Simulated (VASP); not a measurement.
Given:

```yaml
crystal:
  lattice:
    - [5.85751, 0.00000, 0.40773]
    - [0.00000, 6.49047, 0.00000]
    - [-0.61743, 0.00000, 8.46533]
  atoms:
    - { symbol: Ge, position: [0.24986, 0.00066, 0.00012] }
    - { symbol: Ge, position: [0.75014, 0.50066, 0.49988] }
    - { symbol: Ge, position: [0.75014, 0.99934, 0.99988] }
    - { symbol: Ge, position: [0.24986, 0.49934, 0.50012] }
    - { symbol: S, position: [0.99879, 0.30877, 0.36616] }
    - { symbol: S, position: [0.00121, 0.80877, 0.13384] }
    - { symbol: S, position: [0.00121, 0.69123, 0.63384] }
    - { symbol: S, position: [0.99879, 0.19123, 0.86616] }
    - { symbol: S, position: [0.49862, 0.68798, 0.36376] }
    - { symbol: S, position: [0.50138, 0.18798, 0.13624] }
    - { symbol: S, position: [0.50138, 0.31202, 0.63624] }
    - { symbol: S, position: [0.49862, 0.81202, 0.86376] }
```

Method: PBEsol GGA, VASP's PBE PAW potentials (set 64) (plane waves; VASP 6.6.1). Run with 400 eV cut-off, 4×4×3 Γ-centred mesh, tetrahedra with Blöchl corrections, potentials Ge_d S.

Task: Estimate the energy per atom (σ→0), band gap (on the k-mesh) with the smallest direct gap where there is one.

Result: 
```json
{
 "band gap (on the k-mesh)": "1.79 eV",
 "smallest direct gap (on the k-mesh)": "1.79 eV",
 "energy per atom (σ→0)": "-4.870 eV/atom"
}
```

Only differences to runs with the same potentials and settings are physical.

The structure was generated: GeS2 was put into the baddeleyite type (P2_1/c), which need not be its known phase. It was relaxed first, which changed the volume by +63 %.
